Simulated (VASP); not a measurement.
# Ir16NO (NO/Ir(100)) in VASP: single point with r2SCAN

Aim: the single point of Ir16NO (NO/Ir(100)) with r2SCAN.

All numbers are computed with VASP 6.6.1; they aren't measurements. Logs are shortened: lines on timing, memory, paths and dates and some standing lists are left out, and cuts for length are marked.

## 1. The cell of the first run

The cell holds a slab with vacuum, 18 atoms: a = 5.431 Å, b = 5.431 Å, c = 26.495 Å, α = 90.00°, β = 90.00°, γ = 90.00°.

## 2. Single point, r2SCAN

File POSCAR:

```
Ir16NO
1.0
    5.4305800796      0.0000000000      0.0000000000
    0.0000000000      5.4305800796      0.0000000000
    0.0000000000      0.0000000000     26.4948483999
Ir N O
16 1 1
Direct
    0.2500000000      0.2500000000      0.3396886770
    0.0000000000      0.0000000000      0.4121555947
    0.2500000000      0.2511402169      0.4851135751
   -0.0067822104      0.0000000000      0.5581304421
    0.2500000000      0.7500000000      0.3396886770
    0.0000000000      0.5000000000      0.4121555947
    0.2500000000      0.7488597831      0.4851135751
   -0.0025389327      0.5000000000      0.5536301575
    0.7500000000      0.2500000000      0.3396886770
    0.5000000000      0.0000000000      0.4121555947
    0.7500000000      0.2502600681      0.4847797059
    0.5067822104      0.0000000000      0.5581304421
    0.7500000000      0.7500000000      0.3396886770
    0.5000000000      0.5000000000      0.4121555947
    0.7500000000      0.7497399319      0.4847797059
    0.5025389327      0.5000000000      0.5536301575
    0.2500000000      0.0000000000      0.6105902444
    0.2500000000      0.0000000000      0.6552416261
```

File INCAR.step1:

```
SYSTEM = Ir16NO
ALGO     = Normal         ! electronic algorithm
DIPOL    = 0.5 0.5 0.469
EDIFF    = 1E-4           ! SCF threshold, eV
ENCUT    = 520            ! plane-wave cutoff, eV
GGA      = PE             ! functional
IDIPOL   = 3            
ISMEAR   = -1             ! smearing method
KPAR     = 4            
LASPH    = .TRUE.         ! aspherical terms in the spheres
LCHARG   = .FALSE.        ! write CHGCAR
LDIPOL   = .TRUE.       
LREAL    = Auto         
LWAVE    = .TRUE.         ! write WAVECAR
NBANDS   = 92             ! bands
NELM     = 60             ! most SCF steps
PREC     = Accurate       ! precision mode
SIGMA    = 0.1            ! smearing width, eV
```

File INCAR.step2:

```
SYSTEM = Ir16NO
ALGO     = Normal         ! electronic algorithm
DIPOL    = 0.5 0.5 0.469
EDIFF    = 1E-6           ! SCF threshold, eV
ENCUT    = 520            ! plane-wave cutoff, eV
IDIPOL   = 3            
ISIF     = 2              ! what is computed and relaxed
ISMEAR   = -1             ! smearing method
ISTART   = 1            
KPAR     = 4            
LASPH    = .TRUE.         ! aspherical terms in the spheres
LCHARG   = .TRUE.         ! write CHGCAR
LDIPOL   = .TRUE.       
LMIXTAU  = .TRUE.       
LREAL    = Auto         
LVACPOTAV= .TRUE.       
LVHAR    = .TRUE.       
LWAVE    = .FALSE.        ! write WAVECAR
METAGGA  = R2SCAN         ! meta-GGA
NBANDS   = 92             ! bands
NELM     = 60             ! most SCF steps
PREC     = Accurate       ! precision mode
SIGMA    = 0.1            ! smearing width, eV
```

File KPOINTS:

```
k-points
0
G
  6 6 1
  0 0 0
```

Potentials or basis: VASP PAW PBE potentials, release 64 (Ir, N, O).

On the command line:

```bash
> cat potpaw_PBE.64/Ir/POTCAR potpaw_PBE.64/N/POTCAR potpaw_PBE.64/O/POTCAR > POTCAR
> cp INCAR.step1 INCAR
> mpirun -np 4 vasp_std > vasp.out
> cp INCAR.step2 INCAR
> mpirun -np 4 vasp_std > vasp.out
```

OUTCAR:

```text
SYSTEM = Ir16NO
   EDIFF = 1E-6
   ENCUT = 520
   ISIF = 2
   ISMEAR = -1
   ISTART = 1
   LASPH = .TRUE.
   LREAL = Auto
   METAGGA = R2SCAN
   NELM = 60
   PREC = Accurate

 ion  position               nearest neighbor table
   1  0.250  0.250  0.340-   2 2.72   6 2.72  10 2.72  14 2.72   5 2.72   9 2.72   5 2.72   9 2.72

   2  0.000  0.000  0.412-   1 2.72   5 2.72   9 2.72  13 2.72  10 2.72   6 2.72   6 2.72  10 2.72
                            11 2.72  15 2.72   7 2.73   3 2.73
   3  0.250  0.251  0.485-   8 2.65  16 2.65   7 2.70  11 2.72  11 2.72   6 2.72  14 2.72   2 2.73
                            10 2.73   7 2.73   4 2.75  12 2.75
   4  0.993  0.000  0.558-  17 1.97  12 2.64  15 2.71  11 2.71   8 2.72   8 2.72   3 2.75   7 2.75
                            12 2.79
   5  0.250  0.750  0.340-   2 2.72   6 2.72  10 2.72  14 2.72  13 2.72   1 2.72   1 2.72  13 2.72
[... 17 lines left out ...]
  14  0.500  0.500  0.412-   1 2.72   5 2.72   9 2.72  13 2.72  10 2.72   6 2.72  10 2.72   6 2.72
                            11 2.72  15 2.72   7 2.72   3 2.72
  15  0.750  0.750  0.485-   8 2.64  16 2.64  11 2.71  12 2.71   4 2.71   7 2.72   7 2.72   6 2.72
                            14 2.72  11 2.72  10 2.72   2 2.72
  16  0.503  0.500  0.554-  11 2.64  15 2.64   3 2.65   7 2.65   8 2.69  12 2.72  12 2.72   8 2.74

  17  0.250  0.000  0.611-  18 1.18  12 1.97   4 1.97
  18  0.250  0.000  0.655-  17 1.18

  LATTYP: Found a simple tetragonal cell.
 ALAT       =     5.4305800796
 C/A-ratio  =     4.8788247317

  Lattice vectors:

 A1 = (   5.4305800796,   0.0000000000,   0.0000000000)
 A2 = (   0.0000000000,   5.4305800796,   0.0000000000)
 A3 = (   0.0000000000,   0.0000000000,  26.4948483999)

Analysis of symmetry for initial positions (statically):
=====================================================================
 Subroutine PRICEL returns:
 Original cell was already a primitive cell.

 Routine SETGRP: Setting up the symmetry group for a
 simple tetragonal supercell.

 Subroutine GETGRP returns: Found  4 space group operations
 (whereof  2 operations were pure point group operations)
 out of a pool of 16 trial point group operations.

The static configuration has the point symmetry C_1h.
 The point group associated with its full space group is C_2v.

Analysis of symmetry for dynamics (positions and initial velocities):
=====================================================================
 Subroutine PRICEL returns:
[... 141 lines left out ...]
   POTIM  = 0.5000    time-step for ionic-motion
   TEBEG  =    0.0;   TEEND  =   0.0 temperature during run
   PSTRESS=    0.0 pullay stress
   NELECT =     155.0000    total number of electrons
   NUPDOWN=      -1.0000    fix difference up-down
   EMIN   =  10.00;   EMAX   =-10.00  energy-range for DOS
   EFERMI =   0.00;   METHOD = LEGACY
   ISMEAR =    -1;   SIGMA  =   0.10  broadening in eV -4-tet -1-fermi 0-gaus
   EFERMI_NEDOS =   21; number of points for ismear=-14 and -15
   IALGO  =     38    algorithm
   IMIX   =      4    mixing-type and parameters
     AMIX     =   0.40;   BMIX     =  1.00
     AMIX_MAG =   1.60;   BMIX_MAG =  1.00
  volume/ion in A,a.u.               =      43.41       292.94
  Fermi-wavevector in a.u.,A,eV,Ry     =   0.954774  1.804262 12.402992  0.911594
  Thomas-Fermi vector in A             =   2.083552
   LORBIT       =      0    0 simple, 1 ext, 2 COOP (PROOUT), +10 PAW based schemes
   METAGGA = R2SCAN    functional components
   LHFCALC =     F    Hartree Fock is set to
   AEXX    =    0.0000 exact exchange contribution
   IVDW    =     0    specifies the selected vdW correction
   LEPSILON=     F    determine dielectric tensor
   LRPA    =     F    only Hartree local field effects (RPA)
 non-spin polarized calculation
  energy-cutoff  :      520.00
  volume of cell :      781.36
 maximum number of plane-waves:     21104
   NGX = 21   NGY = 21   NGZ = 99

 dipolmoment           0.000000      0.000000     -2.849218 electrons x Angstroem

 number of electron     154.9999982 magnetization

 dipolmoment           0.000000      0.000000      0.055993 electrons x Angstroem

 Free energy of the ion-electron system (eV)
  ---------------------------------------------------
  ext. energy  EPLUGINS =         0.00000000
  ---------------------------------------------------
  free energy    TOTEN  =      -842.85856445 eV

  energy without entropy =     -842.16403316  energy(sigma->0) =     -842.51129881

 E-fermi :  -0.9845     XC(G=0):  -5.3694

 val. band max:       -0.9865499502   @ k =   0.0000   0.1667   0.0000
 cond. band min:      -0.9815036074   @ k =   0.0000   0.3333   0.0000
 fundamental gap:      0.0050463428
 Fermi energy:        -0.9844742804

 k-point     1 :       0.0000    0.0000    0.0000
  band No.  band energies     occupation
      1     -27.7635      2.00000
      2     -15.5302      2.00000
      3     -11.5730      2.00000
      4      -9.9521      2.00000
      5      -9.5505      2.00000
      6      -9.4426      2.00000
[... 1461 lines left out ...]
     88      -0.1132      0.00033
     89      -0.0194      0.00013
 [bands above 89 left out]

------------------------ aborting loop because EDIFF is reached ----------------------------------------

  FORCE on cell =-STRESS in cart. coord.  units (eV):
  Direction    XX          YY          ZZ          XY          YZ          ZX
  --------------------------------------------------------------------------------------
  -------------------------------------------------------------------------------------
  Total      -12.2932525    -11.4826019     -3.3019361      0.0000000      0.0000000      0.0000000
  in kB      -25.2071358    -23.5449085     -6.7705720      0.0000000      0.0000000      0.0000000
  external PRESSURE =     -18.5075387 kB  Pullay stress =       0.0000000 kB

 VOLUME and BASIS-vectors are now :
 -----------------------------------------------------------------------------
  energy-cutoff  :      520.00
  volume of cell :      781.36
      direct lattice vectors                 reciprocal lattice vectors
     5.430580080  0.000000000  0.000000000     0.184142391  0.000000000  0.000000000
     0.000000000  5.430580080  0.000000000     0.000000000  0.184142391  0.000000000
     0.000000000  0.000000000 26.494848400     0.000000000  0.000000000  0.037743186

 POSITION                                       TOTAL-FORCE (eV/Angst)
 -----------------------------------------------------------------------------------
      1.35765      1.35765      9.00000        -0.000000     -0.029468      0.918686
      0.00000      0.00000     10.92000        -0.034624     -0.000000     -0.884738
      1.35765      1.36384     12.85301        -0.000000     -0.027677      0.003146
      5.39375      0.00000     14.78758        -0.106827     -0.000000     -0.016753
      1.35765      4.07294      9.00000        -0.000000      0.029468      0.918686
      0.00000      2.71529     10.92000         0.167039     -0.000000     -1.166024
[... 10 lines left out ...]
      1.35765      0.00000     16.17750        -0.000000     -0.000000     -0.906983
      1.35765      0.00000     17.36053        -0.000000     -0.000000      1.170993
 -----------------------------------------------------------------------------------
    total drift:                               -0.000000      0.000000     -0.001550

  FREE ENERGIE OF THE ION-ELECTRON SYSTEM (eV)
  ---------------------------------------------------
  free  energy   TOTEN  =      -842.8585644540 eV

  energy  without entropy=     -842.1640331621  energy(sigma->0) =     -842.51129881

 vacuum level on the upper side and lower side of the slab         4.970         4.626
```

OUTCAR.step1:

```text
SYSTEM = Ir16NO
   EDIFF = 1E-4
   ENCUT = 520
   GGA = PE
   ISMEAR = -1
   LASPH = .TRUE.
   LREAL = Auto
   NELM = 60
   PREC = Accurate
[... 1768 lines left out ...]
      1.35765      0.00000     16.17750         0.000000      0.000000     -1.123551
      1.35765      0.00000     17.36053         0.000000      0.000000      1.772244
 -----------------------------------------------------------------------------------
    total drift:                               -0.000000     -0.000000      0.072544

  FREE ENERGIE OF THE ION-ELECTRON SYSTEM (eV)
  ---------------------------------------------------
  free  energy   TOTEN  =      -145.8047403172 eV

  energy  without entropy=     -145.0858482903  energy(sigma->0) =     -145.44529430

 vacuum level on the upper side and lower side of the slab         4.696         4.531
```

OSZICAR.step1:

```text
N       E                     dE             d eps       ncg     rms          rms(c)
DAV:   1     0.156169373242E+04    0.15617E+04   -0.61553E+04  2952   0.142E+03
[... 14 lines left out ...]
DAV:  16    -0.145840869591E+03   -0.15953E-02   -0.18966E-01  5192   0.270E+00    0.211E+00
DAV:  17    -0.145837673249E+03    0.31963E-02   -0.12234E-01  5120   0.197E+00    0.212E+00
DAV:  18    -0.145828741763E+03    0.89315E-02   -0.17150E-02  4300   0.873E-01    0.191E+00
DAV:  19    -0.145816657405E+03    0.12084E-01   -0.14823E-02  5080   0.618E-01    0.135E+00
DAV:  20    -0.145805288303E+03    0.11369E-01   -0.16319E-02  4912   0.764E-01    0.650E-01
DAV:  21    -0.145804738732E+03    0.54957E-03   -0.63112E-03  4456   0.416E-01    0.418E-01
DAV:  22    -0.145804740317E+03   -0.15852E-05   -0.45440E-04  3116   0.119E-01
   1 F= -.14580474E+03 E0= -.14544529E+03  d E =-.718892E+00
```

Run time: 76 min. Hardware: 4 MPI ranks of AMD EPYC 7R43 (Zen 3), shared host; peak memory 1.3 GiB.

Results:

* Free energy: -842.8586 eV
* Largest force: 1.178 eV/Å

Forces in eV/Å, atoms in the order of the input:
```
Ir   0.000 -0.029  0.919
Ir  -0.035  0.000 -0.885
Ir   0.000 -0.028  0.003
Ir  -0.107  0.000 -0.017
Ir   0.000  0.029  0.919
Ir   0.167  0.000 -1.166
Ir   0.000  0.028  0.003
Ir   0.005  0.000  0.148
Ir   0.000  0.080  0.872
Ir   0.035  0.000 -0.885
Ir   0.000 -0.017 -0.006
Ir   0.107  0.000 -0.017
Ir   0.000 -0.080  0.872
Ir  -0.167  0.000 -1.166
Ir   0.000  0.017 -0.006
Ir  -0.005  0.000  0.148
N    0.000  0.000 -0.907
O    0.000  0.000  1.171
```

Caveat: the standard files for N, O and F lose accuracy on very short bonds; the PAW data sets were made with another functional, which shifts forces and pressure a little; spin-orbit coupling is left out, which moves the levels of the heavy elements; an odd number of electrons without spin polarisation forces a metal; a magnetic or distorted state may lie lower.
